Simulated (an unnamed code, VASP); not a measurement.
**LiH18BrO9 in two plane-wave programs**

Aim: how closely do two programs agree when they are given the same cell, functional and k mesh? The cell is taken from a series of runs on this material, whose earlier steps may have relaxed, scaled, displaced or heated it; both programs get it as it stands.

Program: the unnamed code. Level of theory: plane waves, with VASP 6.6.1 beside it; PBE with D3(BJ). Results are calculated unless marked as measured.

### 1. Set-up

The cell holds 203 atoms: 63 O, 126 H, 7 Li and 7 Br. Cell: a = 12.945 Å, b = 12.945 Å, c = 12.945 Å, α = 90.0°, β = 90.0°, γ = 90.0°.

### 2. The unnamed code: single point, PBE with D3(BJ)

The unnamed code runs on its default PAW (the set named soft_2) files.

With cell and atoms fixed, the geometry can't cause a difference; cores, projectors, grids and the points listed under the comparison can.

File input.yaml:

```yaml
crystal:
  lattice:
    - [12.94548, 0.0, 0.0]
    - [0.0, 12.94548, 0.0]
    - [0.0, 0.0, 12.94548]
  atoms:
    - { symbol: O, position: [0.97319, 0.71734, 0.24306] }
    - { symbol: H, position: [0.96667, 0.64917, 0.27879] }
    - { symbol: H, position: [0.9028, 0.74545, 0.22817] }
    - { symbol: O, position: [0.50626, 0.01548, 0.43816] }
    - { symbol: H, position: [0.50353, 0.94688, 0.47358] }
    - { symbol: H, position: [0.45586, 0.01626, 0.37962] }
    - { symbol: O, position: [0.3524, 0.07981, 0.29933] }
    - { symbol: H, position: [0.33588, 0.03549, 0.23826] }
    - { symbol: H, position: [0.29158, 0.08179, 0.34691] }
    - { symbol: O, position: [0.27094, 0.46632, 0.44823] }
    - { symbol: H, position: [0.28615, 0.40542, 0.49325] }
    - { symbol: H, position: [0.2026, 0.49647, 0.46792] }
    - { symbol: O, position: [0.61505, 0.12088, 0.96883] }
    - { symbol: H, position: [0.66322, 0.09029, 0.0209] }
    - { symbol: H, position: [0.60508, 0.19597, 0.98397] }
    - { symbol: O, position: [0.9459, 0.27811, 0.94088] }
    - { symbol: H, position: [0.93915, 0.20582, 0.96727] }
    - { symbol: H, position: [0.99484, 0.27924, 0.88113] }
    - { symbol: O, position: [0.16308, 0.70567, 0.14253] }
    - { symbol: H, position: [0.09921, 0.70461, 0.18597] }
    - { symbol: H, position: [0.17404, 0.77685, 0.11459] }
    - { symbol: O, position: [0.93797, 0.49417, 0.32445] }
    - { symbol: H, position: [0.96872, 0.45214, 0.3815] }
    - { symbol: H, position: [0.9268, 0.44932, 0.26256] }
    - { symbol: O, position: [0.5874, 0.28981, 0.62052] }
    - { symbol: H, position: [0.52478, 0.29598, 0.66533] }
    - { symbol: H, position: [0.63396, 0.3502, 0.63288] }
    - { symbol: O, position: [0.54722, 0.79244, 0.84019] }
    - { symbol: H, position: [0.51454, 0.76674, 0.9053] }
    - { symbol: H, position: [0.50604, 0.85154, 0.8123] }
[... 167 atom lines left out ...]
    - { symbol: Br, position: [0.34923, 0.43197, 0.95792] }
    - { symbol: Br, position: [0.73869, 0.49274, 0.63872] }
    - { symbol: Br, position: [0.68713, 0.40222, 0.22397] }
    - { symbol: Br, position: [0.26963, 0.09297, 0.75107] }
    - { symbol: Br, position: [0.94767, 0.93237, 0.55351] }
    - { symbol: Br, position: [0.74051, 0.99511, 0.15496] }
kpoints:
  mp_grid: { grid: [1, 1, 1] }
hamiltonian:
  xc: pbe
  dispersion: d3bj
scf:
  occupations: { method: fixed }
output:
  forces: true
  stress: true
  populations: true
  dos:
    method: { smearing: { sigma: 0.15 } }
    de: 0.1
    projected: { site_lists: { Br: [Br], H: [H], Li: [Li], O: [O] } }
  eigenvalues: true
  write_density: true
  write_potential: true
  volumetric_format: npy
```

Started as:

```console
$ dft run input.yaml --threads 8 --pin off --max-ram 15872MiB --backend cpu --events-out ev --progress --plain --runs-dir out
```

Numbers of over 12 decimals in the logs are rounded to 6 here.

Log:

```text
Engine: dft, aarch64-unknown-linux-gnu
Pseudopotentials: kind: paw
Pseudopotential: O, paw, valence charge 6, recommended cutoff 420 eV (normal), O.paw
Pseudopotential: H, paw, valence charge 1, recommended cutoff 420 eV (normal), H.paw
Pseudopotential: Li, paw, valence charge 3, recommended cutoff 420 eV (normal), Li.paw
Pseudopotential: Br, paw, valence charge 7, recommended cutoff 420 eV (normal), Br.paw
Functional definition: PBE
  parameter kappa = 0.804
  parameter beta = 0.066725
  exchange = pbe_x(kappa = kappa, mu = beta*pi^2/3)
  correlation = pbe_c(beta = beta)
Crystal: 203 atoms, lattice volume = 2169.474 Å³
Basis set: ecut = 420 eV, 42379 PW (Γ), exchange–correlation on 180×180×180 points (8 copies of the dense FFT grid, shifted against one another)
Bands: 490, of which v1, the nominal top of the filled ones, is band 287 counted from 1 (286 counted from 0)
Symmetry: 1 space group operations
Space group: P1 (ITA 1), of the structure as read, at distance tolerance 1.3e-4 Å
k-points: 1
Non-local potential: O, projectors of the file, l = 0: 2, l = 1: 2, l = 2: 1
Non-local potential: H, projectors of the file, l = 0: 2, l = 1: 1
Non-local potential: Li, projectors of the file, l = 0: 3, l = 1: 2, l = 2: 1
Non-local potential: Br, projectors of the file, l = 0: 2, l = 1: 2, l = 2: 2
PAW form: soft (Blöchl's): semilocal exchange-correlation on the pseudo side does not see the compensation charge
PAW one-centre angular grid: O, 110 points (default); XC on 64 Gauss nodes
PAW one-centre angular grid: H, 110 points (default); XC on 64 Gauss nodes
PAW one-centre angular grid: Li, 110 points (default); XC on 64 Gauss nodes
PAW one-centre angular grid: Br, 110 points (default); XC on 64 Gauss nodes
Initial density: superposition of atomic densities (neutral atoms: chi_scale 0, normalization atom), corrected by the library's trained network
Initial wavefunctions: pseudopotential atomic-orbital guess
Functional: x = pbe(κ = 0.804, μ = 0.219515), c = pbe(β = 0.066725)
SCF iter   1: F=—  HF=-58722.843766 eV  |F-HF|=—  |Δ(HF+E_count)|=         —  Δρ=2.84e-3  dr2=2.61e-1  ethr=1.77e-3  ⟨swp⟩=5.0  Hψ=1762  notcnv=0  defer=200
preconditioner: auto → Resta (q_TF=auto, 2.186 Å⁻¹)  ε∞=2.2  [insulator: Δε(μ)=4.142 eV  Ē_g=17.103 eV  n_scr=388 (ndim 8)  ℏωp=18.9 eV  f_vac=0.223  ε∞_Penn≈2.2]
SCF iter   2: F=—  HF=-58722.724068 eV  |F-HF|=—  |Δ(HF+E_count)|=   1.20e-1  Δρ=1.49e-3  dr2=5.75e-2  ethr=4.55e-5  ⟨swp⟩=3.0  Hψ=775  notcnv=0  defer=201
SCF iter   3: F=—  HF=-58722.686364 eV  |F-HF|=—  |Δ(HF+E_count)|=   3.77e-2  Δρ=5.91e-4  dr2=1.55e-2  ethr=1.00e-5  ⟨swp⟩=3.0  Hψ=572  notcnv=0  defer=201
SCF iter   4: F=—  HF=-58722.680606 eV  |F-HF|=—  |Δ(HF+E_count)|=   5.76e-3  Δρ=1.90e-4  dr2=8.86e-4  ethr=2.70e-6  ⟨swp⟩=3.0  Hψ=517  notcnv=0  defer=201
SCF iter   5: F=—  HF=-58722.680674 eV  |F-HF|=—  |Δ(HF+E_count)|=   6.74e-5  Δρ=1.08e-4  dr2=1.95e-4  ethr=1.54e-7  ⟨swp⟩=2.0  Hψ=573  notcnv=0  defer=201
SCF iter   6: F=—  HF=-58722.680651 eV  |F-HF|=—  |Δ(HF+E_count)|=   2.31e-5  Δρ=3.05e-5  dr2=1.47e-5  ethr=3.40e-8  ⟨swp⟩=2.0  Hψ=830  notcnv=0  defer=199
SCF iter   7: F=—  HF=-58722.681181 eV  |F-HF|=—  |Δ(HF+E_count)|=   5.31e-4  Δρ=7.02e-6  dr2=9.17e-7  ethr=2.56e-9  ⟨swp⟩=2.0  Hψ=578  notcnv=0  defer=199
SCF iter   8: F=—  HF=-58722.681182 eV  |F-HF|=—  |Δ(HF+E_count)|=   9.89e-7  Δρ=4.20e-6  dr2=2.92e-7  ethr=1.60e-10  ⟨swp⟩=2.0  Hψ=571  notcnv=0  defer=199
SCF iter   9: F=-58722.681182 eV  HF=-58722.681182 eV  |F-HF|=5.78e-9  |Δ(HF+E_count)|=   9.35e-9  Δρ=8.95e-7  dr2=1.42e-8  ethr=1.74e-11  ⟨swp⟩=24.0  Hψ=5099  notcnv=0
SCF 1 converged in 9 iterations: F = -58722.681182 eV  dr2 = 1.42e-8
  greatest PAW one-centre occupation: 1.000 electrons in one spin orbital (limit 2), on the Li atom at site 193 (counted from 0), in its partial waves of l = 0
SCF converged after 9 iterations
Free energy (F): -58722.681182 eV
Harris-Foulkes:  -58722.681182 eV  (|F-HF|=5.78e-9)
Internal energy: -58722.681182 eV  (E = F + TS)
E sigma→0 (E₀):  -58722.681182 eV
Fermi energy:    -1.496787 eV
--- Per-component energies (eV) ---
  E_band       = -5543.848914
  E_kinetic    = 13808.995400
  E_local      = -42322.988272  (includes V_loc(G=0)·N_el)
  E_nonlocal   = 3502.275435
  E_hartree    = 15070.947286
  E_xc         = -7646.844228
  E_vxc        = -8131.663590  (∫ρ·V_xc dr)
  E_paw        = -25933.470265  (= ΣΔE_a)
  E_vpaw       = -2542.370149  (= ΣTr[D̂ρ^β])
  E_aug_tail   = 0.010830  (compensation charges beyond the density's cutoff)
  E_ewald      = -15192.655106
  E_disp       = -8.952263  (pairwise vdW)
  E_smearing   = -0.000000  (= −TS)
  E_closure    = -0.000000  (closes the sum)
  Σ components = -58722.681182   (vs F -58722.681182, Δ=0.00e0)
--- Forces (eV/Å), atoms counted from 1 ---
  atom   1  O      0.34085390    -0.54347697     0.56729079
[...]
--- Löwdin populations: 203 sites ---
  site symbol       q [e]
     0      O      6.6730
     1      H      0.6001
     2      H      0.6128
     3      O      6.7223
     4      H      0.6232
     5      H      0.6196
     6      O      6.6734
     7      H      0.5867
     8      H      0.5943
     9      O      6.7482
    10      H      0.6085
    11      H      0.6118
    12      O      6.6668
    13      H      0.6336
    14      H      0.6097
    15      O      6.6932
    16      H      0.6176
    17      H      0.6199
    18      O      6.6997
    19      H      0.6204
    20      H      0.6296
    21      O      6.6898
    22      H      0.6108
    23      H      0.6101
[...]
195     Li      2.2344
   196     Br      7.5333
   197     Br      7.5037
   198     Br      7.4551
   199     Br      7.4389
   200     Br      7.5297
   201     Br      7.4739
   202     Br      7.4617
  spilling = 0.010070 (of n_electrons = 574.000000)
```

Run time: 23 s. Hardware: 8 threads of Arm Neoverse V2, shared host; peak memory 3.1 GiB.

### 3. VASP: single point, PBE with D3(BJ)

The same cell, functional and mesh now go to VASP, with its own data sets.

Lines of VASP's logs that name or quote its potential files are left out.

File INCAR:

```
SYSTEM = LiH18BrO9
PREC = Accurate
ENCUT = 750
EDIFF = 1E-06
NELM = 120
ISMEAR = 0
SIGMA = 0.01
LREAL = Auto
ALGO = Normal
GGA = PE
IVDW = 12
NBANDS = 429
LORBIT = 11
LWAVE = .FALSE.
LCHARG = .FALSE.
ISIF = 2
LASPH = .TRUE.
GGA_COMPAT = .FALSE.
EFERMI = MIDGAP
```

File POSCAR:

```
LiH18BrO9
1.0
   12.9454800000      0.0000000000      0.0000000000
    0.0000000000     12.9454800000      0.0000000000
    0.0000000000      0.0000000000     12.9454800000
O H Li Br
63 126 7 7
Direct
    0.9731900000      0.7173400000      0.2430600000
    0.5062600000      0.0154800000      0.4381600000
    0.3524000000      0.0798100000      0.2993300000
    0.2709400000      0.4663200000      0.4482300000
    0.6150500000      0.1208800000      0.9688300000
    0.9459000000      0.2781100000      0.9408800000
    0.1630800000      0.7056700000      0.1425300000
    0.9379700000      0.4941700000      0.3244500000
    0.5874000000      0.2898100000      0.6205200000
    0.5472200000      0.7924400000      0.8401900000
    0.4963600000      0.9825200000      0.7052700000
    0.1304800000      0.8030800000      0.8185000000
    0.1107500000      0.0490300000      0.2525900000
    0.9286300000      0.0660600000      0.8013400000
    0.9321600000      0.6994200000      0.9976300000
    0.2863500000      0.2875500000      0.5598600000
    0.7214000000      0.6057400000      0.0616100000
    0.4828700000      0.4822400000      0.3488900000
    0.4202700000      0.3116800000      0.7323400000
    0.9241400000      0.3667800000      0.1508200000
    0.1858100000      0.9008000000      0.6199600000
    0.7322500000      0.9194200000      0.7130800000
    0.0760200000      0.8750600000      0.3462800000
    0.8961200000      0.1855500000      0.5906500000
    0.7733600000      0.3201300000      0.4420300000
    0.4131200000      0.0449000000      0.9831900000
    0.3804200000      0.7885200000      0.9760400000
    0.1271200000      0.2551000000      0.1798600000
    0.8777300000      0.0981300000      0.3482100000
    0.1366800000      0.1916000000      0.4411100000
[... 167 atom lines left out ...]
    0.3492300000      0.4319700000      0.9579200000
    0.7386900000      0.4927400000      0.6387200000
    0.6871300000      0.4022200000      0.2239700000
    0.2696300000      0.0929700000      0.7510700000
    0.9476700000      0.9323700000      0.5535100000
    0.7405100000      0.9951100000      0.1549600000
```

File KPOINTS:

```
Automatic mesh
0
Gamma
1 1 1
0 0 0
```

The projector-augmented-wave data sets are O, H, Li_sv and Br (PBE family, release 64).

Started as:

```console
$ export OMP_NUM_THREADS=3
$ mpirun -np 1 vasp_gam
```

Log:

```text
[banner, memory and clock lines left out]
running    1 mpi-ranks, on    1 nodes
[...]
Offloading initialized ...    1 GPUs detected
[...]
LDA part: xc-table for (Slater+PW92), standard interpolation
 POSCAR, INCAR and KPOINTS ok, starting setup
[...]
entering main loop
       N       E                     dE             d eps       ncg     rms          rms(c)
DAV:   1     0.602443906004E+04    0.60244E+04   -0.36530E+05   858   0.168E+03
DAV:   2    -0.319985347985E+03   -0.63444E+04   -0.59761E+04  1066   0.358E+02
DAV:   3    -0.104093048281E+04   -0.72095E+03   -0.71532E+03  1047   0.126E+02
DAV:   4    -0.106511191888E+04   -0.24181E+02   -0.24083E+02  1132   0.220E+01
[...]
DAV:  19    -0.971362948036E+03    0.57351E-05   -0.99321E-06  1012   0.118E-02    0.542E-03
DAV:  20    -0.971362947622E+03    0.41453E-06   -0.11016E-05  1068   0.688E-03    0.379E-03
DAV:  21    -0.971362947185E+03    0.43690E-06   -0.15134E-06   748   0.270E-03
   1 F= -.98031384E+03 E0= -.98031384E+03  d E =0.000000E+00
```

From OUTCAR (step 3):

```text
  FREE ENERGIE OF THE ION-ELECTRON SYSTEM (eV)
  ---------------------------------------------------
  free  energy   TOTEN  =      -980.3138357203 eV

  energy  without entropy=     -980.3138357203  energy(sigma->0) =     -980.31383572
```

The run ends at a pressure of -2.40 GPa, with forces up to 1.4 eV/Å.

### 4. Differences

Known differences besides the potentials themselves: fixed occupations in the unnamed code, narrow Gaussian smearing in VASP; the cutoff is 420 eV in the unnamed code and 750 eV in VASP (PREC = Accurate, projectors in real space). Total energies have different zeros and are not compared.

Both answers:

| quantity | unnamed code | VASP | difference |
| --- | --- | --- | --- |
| pressure (GPa) | -2.39 | -2.40 | +0.01 |
| gap on the k mesh (eV) | 3.884 | 3.856 | +0.028 |

Forces on 10 of the 203 atoms, those with the largest forces and the largest differences (eV/Å; atoms numbered as in POSCAR):

| atom | unnamed code x, y, z | VASP x, y, z |
| --- | --- | --- |
| H68 | 0.012, 0.719, 1.223 | 0.032, 0.689, 1.170 |
| H69 | 0.800, -0.551, -1.012 | 0.772, -0.533, -0.956 |
| H73 | -0.100, -0.242, 0.403 | -0.136, -0.156, 0.404 |
| H80 | 0.539, 0.172, -0.071 | 0.456, 0.155, -0.037 |
| H82 | 0.047, 0.901, -1.197 | 0.036, 0.859, -1.145 |
| H88 | -0.295, 0.120, -0.543 | -0.308, 0.053, -0.476 |
| H107 | -1.125, 0.006, 0.739 | -1.078, -0.015, 0.708 |
| H123 | 0.102, 1.292, 0.431 | 0.108, 1.226, 0.404 |
| H142 | 1.038, 0.488, -0.874 | 0.989, 0.438, -0.857 |
| H162 | -0.084, 1.216, 0.617 | -0.091, 1.148, 0.600 |

The forces differ by 35 meV/Å r.m.s., which is 7.1 % of the r.m.s. force of 0.487 eV/Å (both taken over all components). A gap on the mesh is an upper bound, since the band edges may lie between its points.

### 5. Summary of results

| Item | Value |
| --- | --- |
| r.m.s. force difference (single point, PBE with D3(BJ)) | 7.1 % of the r.m.s. force |

What this shows: The r.m.s. force difference is 7.1 % of the r.m.s. force (single point, PBE with D3(BJ)), beyond the 3 % picked in this series as the mark of a large difference. What causes the difference of the single point, PBE with D3(BJ) pair stays open here. Such differences can come from data sets, numerical settings and the points named under the comparisons, not from the functional's error against experiment.

[Lines on the potential files, build, host, timing and source positions are cut from VASP's logs without a mark.]

[Logs are printed without paths, hosts, clocks, repeated set-up lines and the standing remarks that a program may print on its own settings, such as how far it seeks lower states.]

[Hosts, paths, dates, database ids (printed as entryN), source tags and the programs' standing remarks are cut or masked in the printed files.]

[VASP runs that did not converge can be left out without a line of their own.]
